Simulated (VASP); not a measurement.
Given:

```
MgTe
1.0
    0.00000     3.29472     3.29472
    3.29472     0.00000     3.29472
    3.29472     3.29472     0.00000
Mg Te
1 1
Direct
  0.00000   0.00000   0.00000
  0.25000   0.25000   0.25000
```

Calculation: vdW-DF2, VASP's PBE PAW potentials (set 64) (plane waves; VASP). Run with 520 eV cut-off, 8×8×8 Γ-centred mesh, tetrahedra with Blöchl corrections, potentials Mg Te.

Unless said otherwise, spin-orbit coupling is left out, though it shifts the bands of the heavy elements here.

Question: What does the run give for the energy per atom (σ→0), band gap (on the k-mesh) with the smallest direct gap where there is one?

Answer: 
```json
{
  "band gap (on the k-mesh)": "2.09 eV",
  "smallest direct gap (on the k-mesh)": "2.09 eV",
  "energy per atom (σ→0)": "-1.374 eV/atom"
}
```

Total energies compare only between runs with the same potentials, cut-off and functional.

The compound is MgTe in the zinc blende structure, whereas wurtzite is the usual form. It was relaxed first, which changed the volume by +8 %.
